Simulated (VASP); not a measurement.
Computed with PBE GGA, VASP's PBE PAW potentials (set 64) (plane waves; VASP).

A VASP calculation is set up with these files.

**KPOINTS**
```
Automatic mesh
0
Gamma
2 2 2
0 0 0
```

**INCAR**
```
SYSTEM = In2Au
PREC = Accurate
ENCUT = 400
EDIFF = 1E-6
NELM = 100
ALGO = Normal
LREAL = .FALSE.
LASPH = .TRUE.
ISMEAR = 1
SIGMA = 0.1
GGA = PE
LMAXMIX = 6
LWAVE = .FALSE.
LCHARG = .FALSE.
ISIF = 2
```

File POSCAR:
```
In2Au
1
    0.0000000000     3.2879900000     3.2879900000
    3.2879900000     0.0000000000     3.2879900000
    3.2879900000     3.2879900000     0.0000000000
In Au
2 1
Direct
  0.7500000000   0.7500000000   0.7500000000
  0.2500000000   0.2500000000   0.2500000000
  0.0000000000   0.0000000000   0.0000000000
```

POTCAR, in this order: In_d Au (PBE.64 set). Program: vasp_std.

Output of the run:

### OSZICAR
```
       N       E                     dE             d eps       ncg     rms          rms(c)
DAV:   1     0.313199188656E+03    0.31320E+03   -0.16135E+04   132   0.191E+03
DAV:   2     0.166906438119E+02   -0.29651E+03   -0.28668E+03   138   0.444E+02
DAV:   3    -0.764181144628E+01   -0.24332E+02   -0.23935E+02   156   0.153E+02
DAV:   4    -0.829163940449E+01   -0.64983E+00   -0.64698E+00   164   0.265E+01
DAV:   5    -0.832099647838E+01   -0.29357E-01   -0.29348E-01   202   0.443E+00    0.822E+00
DAV:   6    -0.770376941512E+01    0.61723E+00   -0.32655E+00   146   0.120E+01    0.494E+00
DAV:   7    -0.767715905154E+01    0.26610E-01   -0.11595E-01   172   0.390E+00    0.263E+00
DAV:   8    -0.767194646804E+01    0.52126E-02   -0.22011E-02   144   0.193E+00    0.326E-01
DAV:   9    -0.767293536077E+01   -0.98889E-03   -0.40145E-03   168   0.869E-01    0.162E-01
DAV:  10    -0.767325520501E+01   -0.31984E-03   -0.42465E-04   168   0.196E-01    0.721E-02
DAV:  11    -0.767338189836E+01   -0.12669E-03   -0.13566E-04   144   0.111E-01    0.163E-02
DAV:  12    -0.767341096229E+01   -0.29064E-04   -0.31671E-05   148   0.312E-02    0.508E-03
DAV:  13    -0.767341316367E+01   -0.22014E-05   -0.28771E-06   132   0.827E-03    0.155E-03
DAV:  14    -0.767341318317E+01   -0.19500E-07   -0.18694E-07   108   0.330E-03
   1 F= -.76734132E+01 E0= -.76646293E+01  d E =-.263518E-01
```

OUTCAR:
```
------------------------ aborting loop because EDIFF is reached ----------------------------------------
  FORCE on cell =-STRESS in cart. coord.  units (eV):
  Direction    XX          YY          ZZ          XY          YZ          ZX
  --------------------------------------------------------------------------------------
  Total        3.2010575      3.2010575      3.2010575      0.0000000     -0.0000000      0.0000000
  in kB       72.1410741     72.1410741     72.1410741      0.0000000     -0.0000000      0.0000000
  external PRESSURE =      72.1410741 kB  Pullay stress =       0.0000000 kB
  volume of cell :       71.09
      direct lattice vectors                 reciprocal lattice vectors
     0.000000000  3.287990000  3.287990000    -0.152068589  0.152068589  0.152068589
     3.287990000  0.000000000  3.287990000     0.152068589 -0.152068589  0.152068589
     3.287990000  3.287990000  0.000000000     0.152068589  0.152068589 -0.152068589
 POSITION                                       TOTAL-FORCE (eV/Angst)
 -----------------------------------------------------------------------------------
      4.93199      4.93199      4.93199        -0.000000     -0.000000     -0.000000
      1.64400      1.64400      1.64400         0.000000      0.000000     -0.000000
      0.00000      0.00000      0.00000         0.000000     -0.000000      0.000000
 -----------------------------------------------------------------------------------
    total drift:                                0.000000     -0.000000      0.000000
  FREE ENERGIE OF THE ION-ELECTRON SYSTEM (eV)
  ---------------------------------------------------
  free  energy   TOTEN  =        -7.6734131832 eV

  energy  without entropy=       -7.6470614073  energy(sigma->0) =       -7.66462926
```
(Selected blocks of OUTCAR.)

The structure comes from a computed database's In2Au entry (Fm-3m); how it stands against other phases isn't given here. The cell was not relaxed at this level. The k-mesh is coarse (spacing up to 0.83 per Å, 2π included), so the numbers may not be converged in it. The run is one of a series of settings (KPOINTS 2×2×2 Γ-centred mesh against the base run), some of them coarse on purpose. The electron count is odd and the run is not spin-polarised, which forces a metal.
